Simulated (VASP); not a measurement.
A convergence study with VASP on C (diamond): a few settings are varied, all else stays as given below, so the limit is that of these other settings. The cell's lengths are 1 % over those of the tabulated start and one atom is moved, so it is off equilibrium.

```
CELL_PARAMETERS angstrom
      0.00000     1.80133     1.80133
      1.80133     0.00000     1.80133
      1.80133     1.80133     0.00000
ATOMIC_POSITIONS crystal
  C  0.00000 0.00000 0.00000
  C  0.23318 0.26682 0.26682
```

Computed with PBE GGA, VASP's PBE PAW potentials (set 64) (plane waves; VASP 6.6.1). The last row used: 700 eV cut-off, 10×10×10 Γ-centred mesh, Gaussian smearing of 0.050 eV, potentials C.

| setting | E (eV/atom) | pressure (GPa) | largest force (eV/Å) | electronic steps |
|---|---|---|---|---|
| ALGO = Normal, EDIFF = 1E-2 | -9.0613 | -10.36 | 2.104 | 8 |
| ALGO = Normal, EDIFF = 1E-3 | -9.0614 | -9.81 | 2.103 | 9 |
| ALGO = Normal, EDIFF = 1E-4 | -9.0614 | -9.76 | 2.103 | 9 |
| ALGO = Normal, EDIFF = 1E-5 | -9.0614 | -9.83 | 2.104 | 11 |
| ALGO = Normal, EDIFF = 1E-6 | -9.0614 | -9.83 | 2.104 | 11 |
| ALGO = Normal, EDIFF = 1E-8 | -9.0614 | -9.83 | 2.104 | 13 |
| ALGO = Normal, EDIFF = 1E-9 | -9.0614 | -9.83 | 2.104 | 15 |
| ALGO = Fast, EDIFF = 1E-2 | -9.0612 | -7.82 | 2.103 | 8 |
| ALGO = Fast, EDIFF = 1E-3 | -9.0613 | -10.12 | 2.104 | 9 |
| ALGO = Fast, EDIFF = 1E-4 | -9.0614 | -9.56 | 2.104 | 10 |
| ALGO = Fast, EDIFF = 1E-5 | -9.0614 | -9.83 | 2.104 | 11 |
| ALGO = Fast, EDIFF = 1E-6 | -9.0614 | -9.83 | 2.104 | 13 |
| ALGO = Fast, EDIFF = 1E-7 | -9.0614 | -9.83 | 2.104 | 14 |
| ALGO = Fast, EDIFF = 1E-8 | -9.0614 | -9.83 | 2.104 | 17 |
| ALGO = Fast, EDIFF = 1E-9 | -9.0614 | -9.83 | 2.104 | 17 |
| ALGO = All, EDIFF = 1E-2 | -9.0613 | -9.98 | 2.103 | 9 |
| ALGO = All, EDIFF = 1E-3 | -9.0614 | -9.84 | 2.103 | 10 |
| ALGO = All, EDIFF = 1E-4 | -9.0614 | -9.83 | 2.104 | 11 |
| ALGO = All, EDIFF = 1E-5 | -9.0614 | -9.83 | 2.104 | 12 |
| ALGO = All, EDIFF = 1E-6 | -9.0614 | -9.83 | 2.104 | 12 |
| ALGO = All, EDIFF = 1E-7 | -9.0614 | -9.83 | 2.104 | 13 |
| ALGO = All, EDIFF = 1E-8 | -9.0614 | -9.83 | 2.104 | 14 |
| ALGO = All, EDIFF = 1E-9 | -9.0614 | -9.83 | 2.104 | 15 |

Left out are rungs that failed or repeat a setting and relaxations that didn't move; long series are thinned to 24 rows.

The compound is C in the diamond structure. The cell was not relaxed at this level, it is distorted from the ideal structure.
